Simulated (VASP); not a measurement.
Computed with vdW-DF-cx, VASP's PBE PAW potentials (set 64) (plane waves; VASP).

The input files of a VASP run:

KPOINTS:
```
k-points along high-symmetry lines
15
Line-mode
Reciprocal
  0.000000   0.000000   0.000000 ! GAMMA
  0.500000   0.000000   0.500000 ! X

  0.500000   0.000000   0.500000 ! X
  0.625000   0.250000   0.625000 ! U

  0.375000   0.375000   0.750000 ! K
  0.000000   0.000000   0.000000 ! GAMMA

  0.000000   0.000000   0.000000 ! GAMMA
  0.500000   0.500000   0.500000 ! L

  0.500000   0.500000   0.500000 ! L
  0.500000   0.250000   0.750000 ! W

  0.500000   0.250000   0.750000 ! W
  0.500000   0.000000   0.500000 ! X
```

POSCAR:
```
Na2S
1
    0.0000000000     3.2763402934     3.2763402934
    3.2763402934     0.0000000000     3.2763402934
    3.2763402934     3.2763402934    -0.0000000000
Na S
2 1
Direct
  0.2500000000   0.2500000000   0.2500000000
  0.7500000000   0.7500000000   0.7500000000
  0.0000000000   0.0000000000   0.0000000000
```

### INCAR
```
NELM = 100   # most electronic steps
LORBIT = 11   # lm-projected
LASPH = .TRUE.   # aspherical one-centre terms
ALGO = Normal   # blocked Davidson
ISMEAR = 0
ICHARG = 11
LUSE_VDW = .TRUE.
EDIFF = 1E-7   # SCF stop (eV)
LWAVE = .FALSE.
AGGAC = 0.0
PREC = Accurate
GGA = CX
SYSTEM = Na2S
LCHARG = .FALSE.
ENCUT = 520   # plane-wave cut-off (eV)
SIGMA = 0.05
LREAL = .FALSE.
```

POTCAR, in this order: Na_pv S (PBE.64 set). Program: vasp_std. Read from the step before: CHGCAR.

Output of the run:

File OSZICAR:
```
       N       E                     dE             d eps       ncg     rms          rms(c)
DAV:   1     0.148351679228E+03    0.14835E+03   -0.10627E+04  2520   0.148E+03
DAV:   2     0.749166403026E+01   -0.14086E+03   -0.13855E+03  2628   0.368E+02
DAV:   3    -0.365222187900E+01   -0.11144E+02   -0.10891E+02  3270   0.998E+01
DAV:   4    -0.387275389089E+01   -0.22053E+00   -0.22033E+00  2856   0.145E+01
DAV:   5    -0.387708196447E+01   -0.43281E-02   -0.43278E-02  3318   0.216E+00
DAV:   6    -0.387724429348E+01   -0.16233E-03   -0.16233E-03  3012   0.397E-01
DAV:   7    -0.387725384754E+01   -0.95541E-05   -0.95541E-05  3484   0.895E-02
DAV:   8    -0.387725437387E+01   -0.52633E-06   -0.52632E-06  2988   0.189E-02
DAV:   9    -0.387725440564E+01   -0.31775E-07   -0.31773E-07  2774   0.440E-03
   1 F= -.38772544E+01 E0= -.38772544E+01  d E =-.287558E-11
```

File OUTCAR:
```
 val. band max:        0.1731916569   @ k =   0.0000   0.0000   0.0000

 cond. band min:       2.6773879167   @ k =   0.0000   0.0000   0.0000



 k-point     1 :       0.0000    0.0000    0.0000
  band No.  band energies     occupation
      1     -22.0478      2.00000
      2     -22.0478      2.00000
      3     -22.0478      2.00000
      4     -21.9962      2.00000
      5     -21.9962      2.00000
      6     -21.9962      2.00000
      7      -9.9215      2.00000
      8       0.1732      2.00000
      9       0.1732      2.00000
     10       0.1732      2.00000
     11       2.6774      0.00000
     12       7.9665      0.00000
     13       7.9665      0.00000
     14       7.9665      0.00000

 k-point     2 :       0.0357    0.0000    0.0357
  band No.  band energies     occupation
      1     -22.0480      2.00000
      2     -22.0479      2.00000
      3     -22.0470      2.00000
      4     -21.9972      2.00000
      5     -21.9961      2.00000
      6     -21.9961      2.00000
      7      -9.9176      2.00000
      8       0.1333      2.00000
      9       0.1668      2.00000
     10       0.1668      2.00000
     11       2.7375      0.00000
     12       7.9361      0.00000
     13       7.9833      0.00000
     14       7.9833      0.00000

 k-point     3 :       0.0714    0.0000    0.0714
  band No.  band energies     occupation
      1     -22.0483      2.00000
      2     -22.0483      2.00000
      3     -22.0446      2.00000
      4     -22.0000      2.00000
      5     -21.9958      2.00000
      6     -21.9958      2.00000
      7      -9.9062      2.00000
      8       0.0253      2.00000
      9       0.1481      2.00000
     10       0.1481      2.00000
     11       2.9047      0.00000
     12       7.8491      0.00000
     13       8.0331      0.00000
     14       8.0331      0.00000

 k-point     4 :       0.1071    0.0000    0.1071
  band No.  band energies     occupation
      1     -22.0490      2.00000
...
```

The density is held fixed in this step, so its total energy and stress have no physical meaning.

The compound is Na2S in the antifluorite structure. It was relaxed first.
